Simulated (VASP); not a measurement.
A convergence study with VASP on Li₂O (space group no. 225 when undisturbed): one setting is varied, all else stays as given below, so the limit is that of these other settings. One atom is moved off its site, so that forces are finite.

```xyz
3
Lattice="0.0000 2.2984 2.2984 2.2984 0.0000 2.2984 2.2984 2.2984 0.0000" Properties=species:S:1:pos:R:3 pbc="T T T"
Li     1.1492     1.1492     1.1492
Li     3.4477     3.4477     3.4477
O      0.0000     0.0000     0.0500
```

These are LDA (Ceperley-Alder, Perdew-Zunger), VASP's LDA PAW potentials (set 64) (plane waves; VASP) values and carry that method's errors. The tightest run used: 400 eV cut-off, 14×14×14 Γ-centred mesh, Fermi-Dirac smearing of 0.020 eV, potentials Li_sv O.

Gaps are read on the run's mesh, which can miss a band edge. The 400 eV cut-off is low for Li_sv, which treats the Li 1s electrons as valence, so the pressures hold a large negative Pulay stress that no k-mesh removes; they aren't the crystal's true pressure at this volume.

```json
[
 {"setting": "2×2×2 mesh", "E (eV/atom)": "-5.1185", "pressure (GPa)": "-11.35", "largest force (eV/Å)": "0.188", "gap on the mesh (eV)": "4.527", "irreducible k-points": "4"},
 {"setting": "3×3×3 mesh", "E (eV/atom)": "-5.2502", "pressure (GPa)": "-13.98", "largest force (eV/Å)": "0.272", "gap on the mesh (eV)": "5.344", "irreducible k-points": "6"},
 {"setting": "4×4×4 mesh", "E (eV/atom)": "-5.2589", "pressure (GPa)": "-13.91", "largest force (eV/Å)": "0.284", "gap on the mesh (eV)": "4.784", "irreducible k-points": "13"}
]
```

Problem. These are the cheaper rows. Estimate the results at 14×14×14 mesh, and how far the last row shown lies from them.

Solution. 
```
quantity              tightest run  last row shown is off by
--------------------  ------------  ------------------------
E (eV/atom)                -5.2581                   -0.0008
pressure (GPa)              -14.09                      0.18
largest force (eV/Å)         0.287                    -0.004
gap on the mesh (eV)         4.787                    -0.003
```

Left out are rungs that failed or repeat a setting and relaxations that didn't move; long series are thinned to 24 rows.

The structure is a typed Li2O crystal (space group no. 225). The cell was not relaxed at this level, it is distorted from the ideal structure.
